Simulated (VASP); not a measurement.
Output of a VASP run:

**OUTCAR**
```
 ion  position               nearest neighbor table
   1  0.000  0.000  0.000-   2 2.54   3 2.54   3 2.54   2 2.54   3 2.54   2 2.54
   2  0.333  0.667  0.239-   1 2.54   1 2.54   1 2.54
   3  0.667  0.333  0.761-   1 2.54   1 2.54   1 2.54
  LATTYP: Found a hexagonal cell.
 ALAT       =     3.6546958054
 C/A-ratio  =     1.6244295358
 Subroutine PRICEL returns:
 Original cell was already a primitive cell.
 Subroutine GETGRP returns: Found 12 space group operations
The static configuration has the point symmetry D_3d.
The dynamic configuration has the point symmetry D_3d.
 Subroutine INISYM returns: Found 12 space group operations
 Subroutine IBZKPT returns following result:
 Found     28 irreducible k-points:

 Following reciprocal coordinates:
            Coordinates               Weight
  0.000000  0.000000  0.000000      1.000000
  0.142857 -0.000000  0.000000      6.000000
  0.285714  0.000000  0.000000      6.000000
  0.428571  0.000000  0.000000      6.000000
  0.142857  0.142857  0.000000      6.000000
  0.285714  0.142857  0.000000     12.000000
  0.428571  0.142857  0.000000      6.000000
  0.285714  0.285714  0.000000      6.000000
  0.000000  0.000000  0.250000      2.000000
  0.142857 -0.000000  0.250000      6.000000
 -0.000000  0.142857  0.250000      6.000000
  0.285714  0.000000  0.250000      6.000000
  0.000000  0.285714  0.250000      6.000000
  0.428571  0.000000  0.250000      6.000000
  0.000000  0.428571  0.250000      6.000000
  0.142857  0.142857  0.250000     12.000000
  0.285714  0.142857  0.250000     12.000000
 -0.142857  0.428571  0.250000     12.000000
  0.428571  0.142857  0.250000     12.000000
  0.285714  0.285714  0.250000     12.000000
  0.000000  0.000000  0.500000      1.000000
  0.142857 -0.000000  0.500000      6.000000
  0.285714  0.000000  0.500000      6.000000
  0.428571  0.000000  0.500000      6.000000
  0.142857  0.142857  0.500000      6.000000
  0.285714  0.142857  0.500000     12.000000
  0.428571  0.142857  0.500000      6.000000
  0.285714  0.285714  0.500000      6.000000
   k-points           NKPTS =     28   k-points in BZ     NKDIM =     28   number of bands    NBANDS=     16
   number of dos      NEDOS =    301   number of ions     NIONS =      3
   total plane-waves  NPLWV =  37632
   dimension x,y,z NGX =    28 NGY =   28 NGZ =   48
   dimension x,y,z NGXF=    56 NGYF=   56 NGZF=   96
   ions per type =               1   2
   PREC   = accura    normal or accurate (medium, high low for compatibility)
   ISTART =      0    job   : 0-new  1-cont  2-samecut
   ICHARG =      2    charge: 1-file 2-atom 10-const
   ISPIN  =      1    spin polarized calculation?
   LNONCOLLINEAR =      F non collinear calculations
   LSORBIT =      F    spin-orbit coupling
   INIWAV =      1    electr: 0-lowe 1-rand  2-diag
   ENCUT  =  520.0 eV  38.22 Ry    6.18 a.u.   6.80  6.80 11.04*2*pi/ulx,y,z
   NELM   =    100;   NELMIN=  2; NELMDL= -5     # of ELM steps
   EDIFF  = 0.1E-06   stopping-criterion for ELM
   LREAL  =      F    real-space projection
   NLSPLINE    = F    spline interpolate recip. space projectors
   LMAXMIX     =    4 max onsite mixed and CHGCAR
   VOSKOWN=      0    Vosko Wilk Nusair interpolation
   EDIFFG = -.1E-01   stopping-criterion for IOM
   NSW    =     30    number of steps for IOM
   NBLOCK =      1;   KBLOCK =     30    inner block; outer block
   IBRION =      2    ionic relax: 0-MD 1-quasi-New 2-CG
   NFREE  =      1    steps in history (QN), initial steepest desc. (CG)
   ISIF   =      4    stress and relaxation
   ISYM   =      2    0-nonsym 1-usesym 2-fastsym
   TEIN   =    0.0    initial temperature
   TEBEG  =    0.0;   TEEND  =   0.0 temperature during run
   SMASS  =  -3.00    Nose mass-parameter (am)
   PSTRESS=    0.0 pullay stress
   NELECT =      24.0000    total number of electrons
   EFERMI =   0.00;   METHOD = LEGACY
   ISMEAR =     0;   SIGMA  =   0.05  broadening in eV -4-tet -1-fermi 0-gaus
...
```

**OSZICAR**
```
...
DAV:   2    -0.552929174002E+02    0.33489E-02   -0.12295E-02  1080   0.811E-01    0.185E-01
DAV:   3    -0.552928456212E+02    0.71779E-04   -0.17340E-03  1024   0.362E-01    0.940E-02
DAV:   4    -0.552926488927E+02    0.19673E-03   -0.72218E-04  1088   0.272E-01    0.361E-02
DAV:   5    -0.552928329938E+02   -0.18410E-03   -0.66282E-04  1112   0.304E-01    0.195E-02
DAV:   6    -0.552928299131E+02    0.30807E-05   -0.15186E-04   992   0.152E-01    0.110E-02
DAV:   7    -0.552928425609E+02   -0.12648E-04   -0.16486E-05   920   0.492E-02    0.423E-03
DAV:   8    -0.552928354539E+02    0.71070E-05   -0.53823E-06   936   0.282E-02    0.172E-03
DAV:   9    -0.552928398104E+02   -0.43565E-05   -0.10490E-06   928   0.125E-02    0.155E-03
DAV:  10    -0.552928388703E+02    0.94010E-06   -0.31307E-07   960   0.557E-03    0.969E-04
DAV:  11    -0.552928395798E+02   -0.70949E-06   -0.16217E-07   680   0.529E-03    0.388E-04
DAV:  12    -0.552928394978E+02    0.82016E-07   -0.31965E-08   472   0.213E-03
   5 F= -.55292839E+02 E0= -.55292839E+02  d E =-.113883E-02
       N       E                     dE             d eps       ncg     rms          rms(c)
DAV:   1    -0.552969513543E+02   -0.41118E-02   -0.27886E-01   896   0.426E+00    0.420E-01
DAV:   2    -0.552930831941E+02    0.38682E-02   -0.14144E-02  1072   0.870E-01    0.199E-01
DAV:   3    -0.552930025762E+02    0.80618E-04   -0.20304E-03  1032   0.391E-01    0.101E-01
DAV:   4    -0.552927757566E+02    0.22682E-03   -0.83079E-04  1088   0.292E-01    0.389E-02
DAV:   5    -0.552929844708E+02   -0.20871E-03   -0.76651E-04  1112   0.327E-01    0.210E-02
DAV:   6    -0.552929855023E+02   -0.10315E-05   -0.17976E-04  1000   0.165E-01    0.119E-02
DAV:   7    -0.552930001967E+02   -0.14694E-04   -0.18971E-05   920   0.524E-02    0.453E-03
DAV:   8    -0.552929921954E+02    0.80013E-05   -0.61042E-06   936   0.298E-02    0.186E-03
DAV:   9    -0.552929972199E+02   -0.50245E-05   -0.12127E-06   928   0.134E-02    0.164E-03
DAV:  10    -0.552929961320E+02    0.10879E-05   -0.36402E-07   984   0.592E-03    0.103E-03
DAV:  11    -0.552929969756E+02   -0.84363E-06   -0.17256E-07   712   0.547E-03    0.421E-04
DAV:  12    -0.552929969035E+02    0.72103E-07   -0.32969E-08   472   0.217E-03
   6 F= -.55292997E+02 E0= -.55292997E+02  d E =-.129623E-02
       N       E                     dE             d eps       ncg     rms          rms(c)
DAV:   1    -0.552935619421E+02   -0.56497E-03   -0.34724E-02   896   0.150E+00    0.150E-01
DAV:   2    -0.552930738185E+02    0.48812E-03   -0.17975E-03  1072   0.309E-01    0.706E-02
DAV:   3    -0.552930590740E+02    0.14744E-04   -0.24626E-04  1032   0.136E-01    0.359E-02
DAV:   4    -0.552930597208E+02   -0.64680E-06   -0.10303E-04  1088   0.103E-01    0.130E-02
DAV:   5    -0.552930593980E+02    0.32281E-06   -0.91302E-05  1112   0.112E-01    0.720E-03
DAV:   6    -0.552930745183E+02   -0.15120E-04   -0.20041E-05  1000   0.547E-02    0.406E-03
DAV:   7    -0.552930687239E+02    0.57944E-05   -0.23267E-06   920   0.184E-02    0.162E-03
DAV:   8    -0.552930719024E+02   -0.31784E-05   -0.82751E-07   920   0.112E-02    0.635E-04
DAV:   9    -0.552930700642E+02    0.18382E-05   -0.15348E-07   688   0.485E-03    0.558E-04
DAV:  10    -0.552930705942E+02   -0.52996E-06   -0.55517E-08   472   0.221E-03    0.278E-04
DAV:  11    -0.552930702802E+02    0.31393E-06   -0.17258E-08   456   0.163E-03    0.150E-04
DAV:  12    -0.552930702730E+02    0.72032E-08   -0.33002E-09   448   0.549E-04
   7 F= -.55293070E+02 E0= -.55293070E+02  d E =-.136960E-02
```

OUTCAR:
```
------------------------ aborting loop because EDIFF is reached ----------------------------------------
  FORCE on cell =-STRESS in cart. coord.  units (eV):
  Direction    XX          YY          ZZ          XY          YZ          ZX
  --------------------------------------------------------------------------------------
  Total        0.3306727      0.3306727      0.3358830     -0.0000000      0.0000000     -0.0000000
  in kB        7.7147832      7.7147833      7.8363432     -0.0000000      0.0000000     -0.0000000
  external PRESSURE =       7.7553032 kB  Pullay stress =       0.0000000 kB
  volume of cell :       68.67
      direct lattice vectors                 reciprocal lattice vectors
     1.836812928 -3.181453340 -0.000000000     0.272210628 -0.157160878  0.000000000
     1.836812928  3.181453340  0.000000000     0.272210628  0.157160878  0.000000000
    -0.000000000 -0.000000000  5.875769231    -0.000000000 -0.000000000  0.170190482
 POSITION                                       TOTAL-FORCE (eV/Angst)
 -----------------------------------------------------------------------------------
      0.00000     -0.00000      0.00000        -0.000000     -0.000000     -0.000000
      1.83681      1.06049      1.43702        -0.000000      0.000000      0.008783
      1.83681     -1.06049      4.43875         0.000000     -0.000000     -0.008783
 -----------------------------------------------------------------------------------
    total drift:                               -0.000000      0.000000      0.000000
  FREE ENERGIE OF THE ION-ELECTRON SYSTEM (eV)
  ---------------------------------------------------
  free  energy   TOTEN  =       -55.2930702730 eV

  energy  without entropy=      -55.2930702730  energy(sigma->0) =      -55.29307027

 reached required accuracy - stopping structural energy minimisation
```
(Selected blocks of OUTCAR.)

File POSCAR:
```
ZrS2
1
    1.8273478929    -3.1650594162     0.0000000000
    1.8273478929     3.1650594162     0.0000000000
    0.0000000000     0.0000000000     5.9367958106
Zr S
1 2
Direct
  0.0000000000   0.0000000000   0.0000000000
  0.3333330000   0.6666670000   0.2386318348
  0.6666670000   0.3333330000   0.7613681652
```

Reconstruct the remaining input files.

Several could match; the one computed here: the input of the run itself, SCAN meta-GGA, plane waves, VASP's PBE PAW potentials (set 64).

File KPOINTS:
```
kpoints
0
Gamma
 7 7 4
```

INCAR:
```
SYSTEM=ZrS2
PREC=Accurate; ENCUT=520; LREAL=.FALSE.
LASPH=.TRUE.
EDIFF=1E-7; NELM=100; ALGO=Normal
LMAXMIX=4; LMIXTAU=.TRUE.
ISMEAR=0; SIGMA=0.05
METAGGA=SCAN
IBRION=2; NSW=30; ISIF=4
EDIFFG=-0.01
LWAVE=.FALSE.; LCHARG=.FALSE.
```

POTCAR, in this order: Zr_sv S (PBE.64 set). Program: vasp_std.

The compound is ZrS2 in the 1T layered structure. This cell is one point of a volume scan, at 0.97 of the reference volume. Symmetry was kept, so distortions that lower it aren't found.
